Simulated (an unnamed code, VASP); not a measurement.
# Cross-check of MoS2 between VASP and the unnamed code

Aim: how closely do two programs agree when they are given the same cell, functional and k mesh? The cell is taken from a series of runs on this material, whose earlier steps may have relaxed, scaled, displaced or heated it; both programs get it as it stands.

Calculated with the unnamed code; plane waves, with VASP 6.6.1 beside it; PBEsol.

**1. Set-up**

The cell holds 3 atoms: 1 Mo and 2 S. Its edges and angles: a = 3.266 Å, b = 3.172 Å, c = 30.000 Å, α = 90.0°, β = 90.0°, γ = 121.0°. Vacuum lies along c.

Structure file:

```xyz
3
Lattice="3.2662 0.0000 0.0000 -1.6331 2.7198 0.0000 0.0000 0.0000 30.0000" Properties=species:S:1:pos:R:3
Mo    0.0000    1.8045   10.0000
S     1.6331    0.9110   11.5369
S     1.6331    0.9110    8.4631
```

**2. VASP: zone-centre phonons, PBEsol, pair 1**

Second derivatives magnify differences that forces hide, and they need a tight electronic threshold.

Lines of VASP's logs that name or quote its potential files are left out.

Contents of INCAR:

```
SYSTEM = MoS2
PREC = Accurate
ENCUT = 500
EDIFF = 1E-08
NELM = 120
ISMEAR = 0
SIGMA = 0.01
LREAL = .FALSE.
ALGO = Normal
GGA = PS
NBANDS = 19
LASPH = .TRUE.
LORBIT = 11
LWAVE = .FALSE.
LCHARG = .FALSE.
ISIF = 2
IBRION = 8
GGA_COMPAT = .FALSE.
EFERMI = MIDGAP
NELMDL = -8
KPAR = 2
```

Contents of POSCAR:

```
MoS2
1.0
    3.2662240666      0.0000000000      0.0000000000
   -1.6331120333      2.7198394387      0.0000000000
    0.0000000000      0.0000000000     30.0000000000
Mo S
1 2
Direct
    0.3317310188      0.6634620376      0.3333333333
    0.6674678239      0.3349356479      0.3845641648
    0.6674678239      0.3349356479      0.2821025017
```

Contents of KPOINTS:

```
Automatic mesh
0
Gamma
12 12 1
0 0 0
```

Potentials, in the order of the species: Mo_sv and S (PBE family, release 64).

Launch:

```sh
> mpirun -np 2 vasp_std
```

Numbers of over 12 decimals in the logs are rounded to 6 here.

What it wrote:

```text
[banner, memory and clock lines left out]
running    2 mpi-ranks, on    1 nodes
 distrk:  each k-point on    1 cores,    2 groups
 distr:  one band on    1 cores,    1 groups

 POSCAR found type information on POSCAR MoS
 POSCAR found :  2 types and       3 ions
|                                                                             |
|               ----> ADVICE to this user running VASP <----                  |
|                                                                             |
|     You enforced a specific xc type in the INCAR file but a different       |
|     [... a line on the potential file left out ...]
|     I HOPE YOU KNOW WHAT YOU ARE DOING!                                     |
|                                                                             |

 LDA part: xc-table for (Slater+PW92), standard interpolation
 POSCAR, INCAR and KPOINTS ok, starting setup
 FFT: planning ... GRIDC
 FFT: planning ... GRID_SOFT
 FFT: planning ... GRID
 WAVECAR not read
 entering main loop
       N       E                     dE             d eps       ncg     rms          rms(c)
DAV:   1     0.148419163477E+03    0.14842E+03   -0.12597E+04  2314   0.990E+02
DAV:   2    -0.111671141819E+02   -0.15959E+03   -0.15601E+03  2286   0.213E+02
DAV:   3    -0.247422013867E+02   -0.13575E+02   -0.13523E+02  2290   0.575E+01
DAV:   4    -0.249068260201E+02   -0.16462E+00   -0.16415E+00  2133   0.714E+00
DAV:   5    -0.249101840805E+02   -0.33581E-02   -0.33575E-02  2181   0.987E-01
DAV:   6    -0.249103142916E+02   -0.13021E-03   -0.13021E-03  2241   0.174E-01
DAV:   7    -0.249103201434E+02   -0.58517E-05   -0.58516E-05  2217   0.327E-02
DAV:   8    -0.249103204380E+02   -0.29461E-06   -0.29450E-06  2279   0.687E-03    0.246E+01
DAV:   9    -0.237682925568E+02    0.11420E+01   -0.11480E+01  1740   0.207E+01    0.870E+00
DAV:  10    -0.235814383857E+02    0.18685E+00   -0.53912E+00  1781   0.134E+01    0.594E+00
DAV:  11    -0.233745056716E+02    0.20693E+00   -0.10771E+00  1841   0.636E+00    0.153E+00
DAV:  12    -0.233748550201E+02   -0.34935E-03   -0.39685E-02  2092   0.122E+00    0.827E-01
DAV:  13    -0.233709679518E+02    0.38871E-02   -0.21319E-02  1838   0.936E-01    0.148E-01
DAV:  14    -0.233706830286E+02    0.28492E-03   -0.74196E-04  1866   0.193E-01    0.567E-02
[...]
DAV:  23    -0.233710527577E+02   -0.85859E-05   -0.23527E-07  1847   0.131E-03    0.439E-04
DAV:  24    -0.233710564055E+02   -0.36478E-05   -0.87096E-08  1926   0.988E-04    0.560E-04
DAV:  25    -0.233710589578E+02   -0.25523E-05   -0.64601E-08  1796   0.786E-04    0.203E-04
DAV:  26    -0.233710595213E+02   -0.56349E-06   -0.28963E-09  1697   0.198E-04    0.132E-04
DAV:  27    -0.233710597900E+02   -0.26870E-06   -0.61611E-10  1481   0.103E-04    0.738E-05
DAV:  28    -0.233710598602E+02   -0.70181E-07    0.52024E-10  1267   0.576E-05    0.390E-05
DAV:  29    -0.233710598794E+02   -0.19263E-07    0.67414E-10  1096   0.352E-05    0.123E-05
DAV:  30    -0.233710598823E+02   -0.28817E-08    0.76052E-10  1081   0.171E-05
   1 F= -.23371060E+02 E0= -.23371060E+02  d E =0.000000E+00
 Linear response reoptimize wavefunctions to high precision
DAV:   1    -0.233710598837E+02   -0.14265E-08    0.76850E-10  1118   0.101E-05
DAV:   2    -0.233710598837E+02    0.21828E-10    0.78356E-10  1135   0.369E-06
 Linear response DOF=           6
 Linear response progress:
  Degree of freedom:   1/  6
       N       E                     dE             d eps       ncg     rms          rms(c)
RMM:   1    -0.775786632474E+00   -0.77579E+00    0.36081E+00  3097   0.202E+01
RMM:   2    -0.571376132478E+00    0.20441E+00   -0.27387E-01  4249   0.349E+00    0.191E-01
RMM:   3    -0.570410447272E+00    0.96569E-03   -0.76299E-03  5315   0.527E-01    0.105E-01
RMM:   4    -0.569305169626E+00    0.11053E-02   -0.84622E-04  6118   0.173E-01    0.347E-02
RMM:   5    -0.569150088870E+00    0.15508E-03   -0.92223E-05  6371   0.505E-02    0.699E-03
RMM:   6    -0.569225676159E+00   -0.75587E-04   -0.15743E-05  5797   0.171E-02    0.193E-03
RMM:   7    -0.569251702831E+00   -0.26027E-04   -0.34300E-06  6210   0.674E-03    0.107E-03
RMM:   8    -0.569259192437E+00   -0.74896E-05   -0.17238E-06  6210   0.301E-03    0.421E-04
RMM:   9    -0.569255877146E+00    0.33153E-05   -0.52058E-07  6092   0.160E-03    0.123E-04
RMM:  10    -0.569258240455E+00   -0.23633E-05   -0.58810E-07  6006   0.834E-04    0.454E-05
RMM:  11    -0.569258997398E+00   -0.75694E-06   -0.18385E-07  6473   0.457E-04    0.245E-05
RMM:  12    -0.569259327914E+00   -0.33052E-06   -0.19026E-07  6518   0.271E-04    0.155E-05
RMM:  13    -0.569259652595E+00   -0.32468E-06   -0.11680E-07  6217   0.181E-04    0.418E-06
RMM:  14    -0.569259570835E+00    0.81759E-07   -0.72514E-08  5925   0.125E-04    0.369E-06
RMM:  15    -0.569259619281E+00   -0.48445E-07   -0.52594E-08  6399   0.969E-05    0.362E-06
RMM:  16    -0.569259631319E+00   -0.12038E-07   -0.40411E-08  6405   0.792E-05    0.457E-06
RMM:  17    -0.569259635507E+00   -0.41886E-08   -0.18321E-08  5067   0.700E-05    0.475E-06
 first order change of Fermi-energy   0.82384E-03
 force on displaced ion       1 direction 1 : -19.464  -0.005   0.000
 Linear response progress:
  Degree of freedom:   2/  6
       N       E                     dE             d eps       ncg     rms          rms(c)
[...]
RMM:   2    -0.758059867633E+00    0.19865E+00   -0.28748E-01  2475   0.334E+00    0.197E-01
RMM:   3    -0.756628338325E+00    0.14315E-02   -0.73955E-03  2843   0.528E-01    0.121E-01
RMM:   4    -0.755290388585E+00    0.13379E-02   -0.78954E-04  3315   0.169E-01    0.616E-02
RMM:   5    -0.754892730803E+00    0.39766E-03   -0.15354E-04  3657   0.532E-02    0.102E-02
RMM:   6    -0.754961096048E+00   -0.68365E-04   -0.13791E-05  3001   0.168E-02    0.486E-03
RMM:   7    -0.754988143654E+00   -0.27048E-04   -0.73173E-06  3190   0.635E-03    0.198E-03
RMM:   8    -0.755001341221E+00   -0.13198E-04   -0.27433E-06  3357   0.285E-03    0.970E-04
RMM:   9    -0.755002962995E+00   -0.16218E-05   -0.47026E-07  3412   0.108E-03    0.340E-04
RMM:  10    -0.755003151850E+00   -0.18886E-06   -0.90844E-08  3529   0.472E-04    0.160E-04
RMM:  11    -0.755002984023E+00    0.16783E-06   -0.44197E-07  3029   0.429E-04    0.907E-05
RMM:  12    -0.755002644807E+00    0.33922E-06   -0.75797E-08  3236   0.215E-04    0.667E-05
RMM:  13    -0.755002731985E+00   -0.87178E-07   -0.67765E-09  3189   0.240E-04    0.161E-05
RMM:  14    -0.755002775846E+00   -0.43861E-07    0.15740E-07  3248   0.133E-04    0.129E-05
RMM:  15    -0.755002840228E+00   -0.64382E-07    0.11982E-08  3233   0.121E-04    0.569E-06
RMM:  16    -0.755002853168E+00   -0.12940E-07    0.80222E-08  3387   0.921E-05    0.530E-06
RMM:  17    -0.755002854433E+00   -0.12651E-08    0.10201E-08  3206   0.985E-05    0.248E-06
 first order change of Fermi-energy   0.54786E-04
 force on displaced ion       1 direction 3 :  -0.000   0.001 -30.195
 Linear response progress:
  Degree of freedom:   4/  6
       N       E                     dE             d eps       ncg     rms          rms(c)
RMM:   1    -0.107368291131E+00   -0.10737E+00   -0.12866E-01  6960   0.178E+00
RMM:   2    -0.924900776344E-01    0.14878E-01   -0.11838E-02  4707   0.558E-01    0.126E-01
RMM:   3    -0.928420158699E-01   -0.35194E-03   -0.45499E-04  4843   0.125E-01    0.708E-02
RMM:   4    -0.930804003950E-01   -0.23838E-03   -0.65499E-05  4958   0.495E-02    0.147E-02
RMM:   5    -0.930655504551E-01    0.14850E-04   -0.35576E-06  5235   0.109E-02    0.585E-03
RMM:   6    -0.930459330604E-01    0.19617E-04   -0.52051E-07  5071   0.388E-03    0.198E-03
RMM:   7    -0.930548925524E-01   -0.89595E-05   -0.79849E-08  4850   0.139E-03    0.533E-04
RMM:   8    -0.930546748076E-01    0.21774E-06    0.63655E-09  5249   0.423E-04    0.203E-04
RMM:   9    -0.930542261295E-01    0.44868E-06    0.25723E-08  5210   0.156E-04    0.808E-05
RMM:  10    -0.930536674688E-01    0.55866E-06   -0.10320E-08  5007   0.138E-04    0.110E-05
RMM:  11    -0.930537535798E-01   -0.86111E-07   -0.43933E-08  5572   0.826E-05    0.485E-06
RMM:  12    -0.930537841201E-01   -0.30540E-07    0.10148E-08  5305   0.713E-05    0.119E-06
RMM:  13    -0.930537792091E-01    0.49110E-08   -0.14309E-08  5218   0.668E-05    0.753E-07
 first order change of Fermi-energy  -0.39010E-03
 force on displaced ion       2 direction 1 :  -9.410  -0.000  -0.000
 Linear response progress:
  Degree of freedom:   5/  6
       N       E                     dE             d eps       ncg     rms          rms(c)
RMM:   1    -0.105363891251E+00   -0.10536E+00   -0.12512E-01  4011   0.177E+00
RMM:   2    -0.911017467591E-01    0.14262E-01   -0.11792E-02  2691   0.556E-01    0.125E-01
RMM:   3    -0.914493884131E-01   -0.34764E-03   -0.47226E-04  2784   0.125E-01    0.717E-02
RMM:   4    -0.916880731515E-01   -0.23868E-03   -0.65529E-05  2859   0.495E-02    0.151E-02
RMM:   5    -0.916758475664E-01    0.12226E-04   -0.46469E-06  2756   0.149E-02    0.916E-03
RMM:   6    -0.916582529341E-01    0.17595E-04   -0.23133E-06  2671   0.771E-03    0.314E-03
RMM:   7    -0.916525019806E-01    0.57510E-05   -0.27734E-07  3051   0.276E-03    0.144E-03
RMM:   8    -0.916592474166E-01   -0.67454E-05    0.14053E-09  2804   0.102E-03    0.395E-04
RMM:   9    -0.916598274910E-01   -0.58007E-06    0.43561E-08  3086   0.321E-04    0.710E-05
RMM:  10    -0.916593068477E-01    0.52064E-06   -0.14564E-08  2957   0.137E-04    0.252E-05
RMM:  11    -0.916590973363E-01    0.20951E-06    0.75702E-10  3144   0.957E-05    0.101E-05
RMM:  12    -0.916591856402E-01   -0.88304E-07    0.11448E-08  3058   0.694E-05    0.425E-06
RMM:  13    -0.916591634175E-01    0.22223E-07   -0.48644E-09  3007   0.643E-05    0.162E-06
RMM:  14    -0.916591704862E-01   -0.70687E-08    0.71785E-08  2805   0.601E-05    0.111E-06
 first order change of Fermi-energy   0.22132E-01
 force on displaced ion       2 direction 2 :   0.000  -9.840  -0.602
 Linear response progress:
  Degree of freedom:   6/  6
       N       E                     dE             d eps       ncg     rms          rms(c)
RMM:   1    -0.171945324685E+00   -0.17195E+00   -0.11765E-01  4095   0.186E+00
RMM:   2    -0.154994633544E+00    0.16951E-01   -0.14535E-02  2761   0.601E-01    0.341E-01
RMM:   3    -0.155080785910E+00   -0.86152E-04   -0.11404E-03  2628   0.180E-01    0.249E-01
RMM:   4    -0.155257425896E+00   -0.17664E-03   -0.40056E-04  2566   0.115E-01    0.559E-02
RMM:   5    -0.155211219840E+00    0.46206E-04   -0.17435E-04  2545   0.797E-02    0.273E-02
RMM:   6    -0.155229294866E+00   -0.18075E-04   -0.11370E-05  2722   0.212E-02    0.597E-03
RMM:   7    -0.155233060504E+00   -0.37656E-05   -0.84687E-07  2978   0.552E-03    0.296E-03
RMM:   8    -0.155236323296E+00   -0.32628E-05   -0.10884E-07  2859   0.146E-03    0.119E-03
RMM:   9    -0.155239399925E+00   -0.30766E-05   -0.23312E-08  2742   0.881E-04    0.487E-04
RMM:  10    -0.155242018557E+00   -0.26186E-05   -0.20594E-08  2980   0.481E-04    0.185E-04
RMM:  11    -0.155244884793E+00   -0.28662E-05   -0.25164E-08  2851   0.510E-04    0.187E-04
RMM:  12    -0.155246348781E+00   -0.14640E-05   -0.11185E-07  2960   0.310E-04    0.666E-05
RMM:  13    -0.155247256026E+00   -0.90724E-06   -0.10979E-08  2950   0.217E-04    0.375E-05
RMM:  14    -0.155247405728E+00   -0.14970E-06    0.91910E-08  3130   0.176E-04    0.344E-05
RMM:  15    -0.155247421420E+00   -0.15692E-07    0.54375E-08  3133   0.147E-04    0.814E-06
RMM:  16    -0.155247452704E+00   -0.31284E-07    0.13806E-08  3145   0.997E-05    0.686E-06
RMM:  17    -0.155247478461E+00   -0.25757E-07   -0.60866E-09  3157   0.918E-05    0.436E-06
RMM:  18    -0.155247474431E+00    0.40303E-08    0.15147E-08  3102   0.815E-05    0.267E-06
 first order change of Fermi-energy   0.22275E+00
 force on displaced ion       2 direction 3 :  -0.000  -0.603 -17.137
 Linear response finished
```

Parts of OUTCAR (step 2):

```text
ion  position               nearest neighbor table
   1  0.332  0.663  0.333-   2 2.39   3 2.39   2 2.41   2 2.41   3 2.41   3 2.41
   2  0.667  0.335  0.385-   1 2.39   1 2.41   1 2.41
   3  0.667  0.335  0.282-   1 2.39   1 2.41   1 2.41

  LATTYP: Found a base centered orthorhombic cell.
 ALAT       =     3.2662240666
 B/A-ratio  =     1.6654334689
 C/A-ratio  =     9.1849179322

 Subroutine GETGRP returns: Found  4 space group operations
 (whereof  2 operations were pure point group operations)

The static configuration has the point symmetry C_1h.
 The point group associated with its full space group is C_2v.

 Found     43 irreducible k-points:

   k-points           NKPTS =     43   k-points in BZ     NKDIM =     43   number of bands    NBANDS=     19

   dimension x,y,z NGX =    24 NGY =   24 NGZ =  224
   dimension x,y,z NGXF=    48 NGYF=   48 NGZF=  448

   ENCUT  =  500.0 eV  36.75 Ry    6.06 a.u.   5.96  5.78 54.70*2*pi/ulx,y,z

   NELECT =      26.0000    total number of electrons

 k-points in reciprocal lattice and weights: Automatic mesh
   0.00000000  0.00000000  0.00000000       0.007
   0.08333333  0.00000000  0.00000000       0.028
   0.16666667 -0.00000000  0.00000000       0.028
   0.25000000 -0.00000000  0.00000000       0.028
   0.33333333 -0.00000000  0.00000000       0.028
   0.41666667 -0.00000000  0.00000000       0.028
   0.50000000 -0.00000000  0.00000000       0.014
   0.00000000  0.08333333  0.00000000       0.014
   0.08333333  0.08333333  0.00000000       0.028
[...]
0.16666667  0.41666667  0.00000000       0.014
   0.00000000  0.50000000  0.00000000       0.007

 average (electrostatic) potential at core
       1 -84.7609       2 -94.6640       3 -94.6640

  Total       -2.6876689     -0.7547341     -0.0196981      0.0000000      0.0000000      0.0000000
  in kB      -16.1575627     -4.5372641     -0.1184197      0.0000000      0.0000000      0.0000000
  external PRESSURE =      -6.9377488 kB  Pullay stress =       0.0000000 kB

  energy-cutoff  :      500.00
  volume of cell :      266.51
      direct lattice vectors                 reciprocal lattice vectors
     3.266224067  0.000000000  0.000000000     0.306163931  0.183834381  0.000000000
    -1.633112033  2.719839439  0.000000000     0.000000000  0.367668762  0.000000000
     0.000000000  0.000000000 30.000000000     0.000000000  0.000000000  0.033333333

 POSITION                                       TOTAL-FORCE (eV/Angst)
 -----------------------------------------------------------------------------------
      0.00000      1.80451     10.00000         0.000000      0.000912      0.000000
      1.63311      0.91097     11.53692        -0.000000     -0.000456      0.001177
      1.63311      0.91097      8.46308        -0.000000     -0.000456     -0.001177
 -----------------------------------------------------------------------------------
    total drift:                                0.000000      0.000060      0.000038

 Eigenvectors and eigenvalues of the dynamical matrix
 ----------------------------------------------------

   1 f  =   13.871365 THz    87.156359 2PiTHz  462.698942 cm-1    57.367332 meV
             X         Y         Z           dx          dy          dz
      0.000000  1.804510 10.000000    -0.000000   -0.000000   -0.631920
      1.633112  0.910971 11.536925     0.000000    0.038460    0.546680
      1.633112  0.910971  8.463075     0.000000   -0.038460    0.546680

   2 f  =   12.154583 THz    76.369500 2PiTHz  405.433260 cm-1    50.267295 meV
             X         Y         Z           dx          dy          dz
      0.000000  1.804510 10.000000    -0.000000   -0.187297   -0.000000
      1.633112  0.910971 11.536925     0.000000    0.162154    0.675401
      1.633112  0.910971  8.463075     0.000000    0.162154   -0.675401

   3 f  =   11.362190 THz    71.390745 2PiTHz  379.001864 cm-1    46.990221 meV
             X         Y         Z           dx          dy          dz
      0.000000  1.804510 10.000000    -0.000000   -0.604659    0.000000
      1.633112  0.910971 11.536925     0.000000    0.522838   -0.209366
      1.633112  0.910971  8.463075     0.000000    0.522838    0.209366

   4 f  =   11.127089 THz    69.913560 2PiTHz  371.159724 cm-1    46.017920 meV
             X         Y         Z           dx          dy          dz
      0.000000  1.804510 10.000000    -0.632824    0.000000    0.000000
      1.633112  0.910971 11.536925     0.547510   -0.000000    0.000000
      1.633112  0.910971  8.463075     0.547510   -0.000000   -0.000000

   5 f  =    8.443462 THz    53.051836 2PiTHz  281.643574 cm-1    34.919337 meV
             X         Y         Z           dx          dy          dz
      0.000000  1.804510 10.000000     0.000000   -0.000000   -0.034416
      1.633112  0.910971 11.536925    -0.000000   -0.706060    0.029782
      1.633112  0.910971  8.463075     0.000000    0.706060    0.029782

   6 f  =    8.319488 THz    52.272887 2PiTHz  277.508261 cm-1    34.406624 meV
             X         Y         Z           dx          dy          dz
      0.000000  1.804510 10.000000     0.000000   -0.000000   -0.000000
      1.633112  0.910971 11.536925     0.707107   -0.000000    0.000000
      1.633112  0.910971  8.463075    -0.707107    0.000000    0.000000

   7 f/i=    0.001941 THz     0.012196 2PiTHz    0.064749 cm-1     0.008028 meV
             X         Y         Z           dx          dy          dz
      0.000000  1.804510 10.000000    -0.000000    0.000000   -0.774269
      1.633112  0.910971 11.536925    -0.000000   -0.000005   -0.447497
      1.633112  0.910971  8.463075    -0.000000    0.000005   -0.447497

   8 f/i=    0.002022 THz     0.012708 2PiTHz    0.067463 cm-1     0.008364 meV
             X         Y         Z           dx          dy          dz
      0.000000  1.804510 10.000000     0.774295    0.000000   -0.000000
      1.633112  0.910971 11.536925     0.447474    0.000000   -0.000000
      1.633112  0.910971  8.463075     0.447474    0.000000   -0.000000

   9 f/i=    0.002136 THz     0.013424 2PiTHz    0.071265 cm-1     0.008836 meV
             X         Y         Z           dx          dy          dz
      0.000000  1.804510 10.000000     0.000000   -0.774149   -0.000000
      1.633112  0.910971 11.536925     0.000000   -0.447601    0.000122
      1.633112  0.910971  8.463075     0.000000   -0.447601   -0.000122

 ELASTIC MODULI CONTR FROM IONIC RELAXATION (kBar)
 Direction    XX          YY          ZZ          XY          YZ          ZX
 --------------------------------------------------------------------------------
 XX         -79.3492    -48.5018   -191.4339      0.0000      0.0000     -0.0000
 YY         -48.5018    -73.5858   -176.9852     -0.0000      0.0000     -0.0000
 ZZ        -191.4339   -176.9852   -543.6995     -0.0000      0.0000     -0.0000
 XY           0.0000     -0.0000     -0.0000     -5.6797     -0.0000      0.0000
 YZ          -0.0000      0.0000      0.0000     -0.0000   -287.8961     -0.0000
 ZX          -0.0000     -0.0000     -0.0000      0.0000     -0.0000   -233.2445
 --------------------------------------------------------------------------------
```

(Continued in part 2 of 3.)

[Lines on the potential files, build, host, timing and source positions are cut from VASP's logs without a mark.]

[Logs are printed without paths, hosts, clocks, repeated set-up lines and the standing remarks that a program may print on its own settings, such as how far it seeks lower states.]

[Hosts, paths, dates, database ids (printed as entryN), source tags and the programs' standing remarks are cut or masked in the printed files.]

[VASP runs that did not converge can be left out without a line of their own.]
